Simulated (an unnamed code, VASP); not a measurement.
# Cross-check of MoS2 between VASP and the unnamed code, part 3 of 3

Wanted: the spread between two codes on one cell, functional and k mesh. The cell is taken from a series of runs on this material, whose earlier steps may have relaxed, scaled, displaced or heated it; both programs get it as it stands.

VASP 6.6.1 and the unnamed code.

So far: The starting structure; the unnamed code: zone-centre phonons, PBEsol; VASP: zone-centre phonons, PBEsol; Differences.

## Step 5: VASP: zone-centre phonons, PBEsol

Level of this step: PBEsol, no spin polarisation; plane waves and PAW (Mo_sv, S) (VASP).

Second derivatives magnify differences that forces hide, and they need a tight electronic threshold. The cell compared in this pair holds 251.16 Å³, against 248.57 Å³ for the pair before.

Contents of INCAR:

```
SYSTEM = MoS2
PREC = Accurate
ENCUT = 500
EDIFF = 1E-08
NELM = 120
ISMEAR = 0
SIGMA = 0.01
LREAL = .FALSE.
ALGO = Normal
GGA = PS
NBANDS = 19
LASPH = .TRUE.
LORBIT = 11
LWAVE = .FALSE.
LCHARG = .FALSE.
ISIF = 2
IBRION = 8
GGA_COMPAT = .FALSE.
EFERMI = MIDGAP
NELMDL = -8
KPAR = 2
```

Contents of POSCAR:

```
MoS2
1.0
    3.1091940635      0.0000000000      0.0000000000
   -1.5545970318      2.6926410443      0.0000000000
    0.0000000000      0.0000000000     30.0000000000
Mo S
1 2
Direct
    0.3333333333      0.6666666667      0.3333333333
    0.6666666666      0.3333333334      0.3856499558
    0.6666666666      0.3333333334      0.2810167107
```

Contents of KPOINTS:

```
Automatic mesh
0
Gamma
12 12 1
0 0 0
```

Potentials, in the order of the species: Mo_sv and S (PBE family, release 64).

Started as:

```
> mpirun -np 2 vasp_std
```

Numbers of over 12 decimals in the logs are rounded to 6 here.

What it wrote:

```text
[banner, memory and clock lines left out]
running    2 mpi-ranks, on    1 nodes
[...]
[... a notice as in an earlier step ...]

 LDA part: xc-table for (Slater+PW92), standard interpolation
 POSCAR, INCAR and KPOINTS ok, starting setup
[...]
entering main loop
       N       E                     dE             d eps       ncg     rms          rms(c)
DAV:   1     0.156493321131E+03    0.15649E+03   -0.12690E+04   994   0.999E+02
DAV:   2    -0.107608647225E+02   -0.16725E+03   -0.16265E+03  1000   0.219E+02
DAV:   3    -0.246527735692E+02   -0.13892E+02   -0.13816E+02  1002   0.588E+01
DAV:   4    -0.248381285846E+02   -0.18536E+00   -0.18486E+00   954   0.747E+00
[...]
DAV:  28    -0.234148891349E+02   -0.63897E-07    0.33415E-10   553   0.969E-05    0.375E-05
DAV:  29    -0.234148891465E+02   -0.11546E-07    0.66704E-10   508   0.280E-05    0.170E-05
DAV:  30    -0.234148891496E+02   -0.30968E-08    0.66311E-10   453   0.190E-05
   1 F= -.23414889E+02 E0= -.23414889E+02  d E =0.000000E+00
[...]
RMM:  11    -0.905289179359E-01   -0.87634E-07    0.26005E-08  5322   0.767E-05    0.464E-06
RMM:  12    -0.905289522827E-01   -0.34347E-07    0.47606E-08  5495   0.705E-05    0.133E-06
RMM:  13    -0.905289504685E-01    0.18142E-08    0.50251E-08  5325   0.660E-05    0.656E-07
 first order change of Fermi-energy   0.10558E-03
 force on displaced ion       2 direction 1 : -10.256   0.000   0.000
 Linear response progress:
  Degree of freedom:   4/  4
       N       E                     dE             d eps       ncg     rms          rms(c)
RMM:   1    -0.177383032754E+00   -0.17738E+00   -0.12281E-01  1792   0.190E+00
RMM:   2    -0.159598038692E+00    0.17785E-01   -0.14467E-02  1221   0.608E-01    0.379E-01
RMM:   3    -0.159703331860E+00   -0.10529E-03   -0.10813E-03  1152   0.183E-01    0.279E-01
RMM:   4    -0.159933272883E+00   -0.22994E-03   -0.49076E-04  1136   0.128E-01    0.638E-02
[...]
RMM:  15    -0.159887095969E+00   -0.28532E-07   -0.11023E-07  1370   0.142E-04    0.148E-05
RMM:  16    -0.159887145449E+00   -0.49479E-07   -0.19472E-07  1388   0.100E-04    0.680E-06
RMM:  17    -0.159887154720E+00   -0.92718E-08   -0.77935E-08  1346   0.821E-05    0.559E-06
 first order change of Fermi-energy  -0.24677E+00
 force on displaced ion       2 direction 3 :  -0.000   0.000 -17.807
 Linear response finished
```

OUTCAR, selected parts (step 5):

```text
  Total        0.9430032      0.9430032     -0.0237526     -0.0000000      0.0000000      0.0000000
  in kB        6.0155618      6.0155618     -0.1515215     -0.0000000      0.0000000      0.0000000
  external PRESSURE =       3.9598674 kB  Pullay stress =       0.0000000 kB

 POSITION                                       TOTAL-FORCE (eV/Angst)
 -----------------------------------------------------------------------------------
     -0.00000      1.79509     10.00000        -0.000000     -0.000000      0.000000
      1.55460      0.89755     11.56950         0.000000     -0.000000     -0.000003
      1.55460      0.89755      8.43050         0.000000      0.000000      0.000003
 -----------------------------------------------------------------------------------
    total drift:                                0.000001     -0.000000      0.000020

[... 2 further parts left out ...]
```

## Step 6: unnamed code: zone-centre phonons, PBEsol

The same cell, functional and mesh now go to the unnamed code, which takes its cutoff from its data sets.

The cell is taken from a series of runs on this material, whose earlier steps may have relaxed, scaled, displaced or heated it; both programs get it as it stands.

Contents of input.yaml:

```yaml
crystal:
  lattice:
    - [3.1091940635, 0.0, 0.0]
    - [-1.5545970318, 2.6926410443, 0.0]
    - [0.0, 0.0, 30.0]
  atoms:
    - { symbol: Mo, position: [0.3333333333, 0.6666666667, 0.3333333333] }
    - { symbol: S, position: [0.6666666667, 0.3333333333, 0.3856499559] }
    - { symbol: S, position: [0.6666666667, 0.3333333333, 0.2810167108] }
  periodic: [true, true, false]
kpoints:
  mp_grid: { grid: [12, 12, 1] }
hamiltonian:
  xc: pbesol
  pseudopotentials: { kind: paw, paw: { folder: soft_1 }, xc_functional: pbe }
scf:
  occupations: { method: fixed }
output:
  eigenvalues: true
phonons:
  method: dfpt
```

Started as:

```
> dft run input.yaml --threads 4 --pin off --max-ram 16384MiB --backend cpu --events-out ev --progress --plain --runs-dir out
```

What it wrote:

```text
[...]
Crystal: 3 atoms, lattice volume = 251.158 Å³
Basis set: ecut = 420 eV, 4853 PW (Γ), exchange–correlation on 48×48×432 points (8 copies of the dense FFT grid, shifted against one another)
Bands: 17, of which v1, the nominal top of the filled ones, is band 13 counted from 1 (12 counted from 0)
Symmetry: 12 space group operations
k-points: 43 of 144 (irreducible under 2 space group operations, time reversal used)
[...]
k-point 2: bands = [... 9 lower, -8.0349, -7.9103, -7.0207, -6.3510, -3.5890, -3.1859, -3.1306, -2.3313]
  k-point 42: bands = [... 9 lower, -9.3298, -8.9539, -7.6215, -6.4332, -3.6346, -2.8115, -2.8053, -1.0549]
[...]
ASR residual: 1.709e-4 → 0.000e0 eV/Å²; symmetrization residual: 1.113e-5 eV/Å²
  ASR residual per site (eV/Å²): 1.34e-4 1.71e-4 1.71e-4
  Γ frequencies (cm⁻¹): 0.00 0.00 0.00 288.04 288.04 390.66 390.66 408.14 476.34
[...]
[key lines of the parts left out:]
SCF converged after 11 iterations
Free energy (F): -6670.164811 eV
Fermi energy:    -5.920099 eV
```

Wall time 21 s (4 threads of Intel Xeon Platinum 8488C (Sapphire Rapids), shared host); peak memory 1.1 GiB.

## Step 7: Comparison

The two programs side by side:

| quantity | unnamed code | VASP | difference |
| --- | --- | --- | --- |
| optical mode 1 to 2 (cm⁻¹) | 288.0 | 287.5 | +0.17 % |
| optical mode 3 to 4 (cm⁻¹) | 390.7 | 390.3 | +0.08 % |
| optical mode 5 (cm⁻¹) | 408.1 | 407.4 | +0.17 % |
| optical mode 6 (cm⁻¹) | 476.3 | 476.4 | -0.01 % |

Modes are paired by rising frequency and degeneracy, not by their patterns, so a pair may still set unlike modes beside each other.

## Step 8: Results

```
r.m.s. difference of the optical zone-centre modes, each program's sorted by frequency (zone-centre phonons, PBEsol) : 0.37 cm⁻¹
r.m.s. difference of the optical zone-centre modes, each program's sorted by frequency (zone-centre phonons, PBEsol) : 0.44 cm⁻¹
```

What this shows: The r.m.s. difference of the optical zone-centre modes, each program's sorted by frequency is 0.37 cm⁻¹ (zone-centre phonons, PBEsol). How closely two codes agree says nothing of how well the functional describes the real material.

[Lines on the potential files, build, host, timing and source positions are cut from VASP's logs without a mark.]

[Logs are printed without paths, hosts, clocks, repeated set-up lines and the standing remarks that a program may print on its own settings, such as how far it seeks lower states.]

[Hosts, paths, dates, database ids (printed as entryN), source tags and the programs' standing remarks are cut or masked in the printed files.]
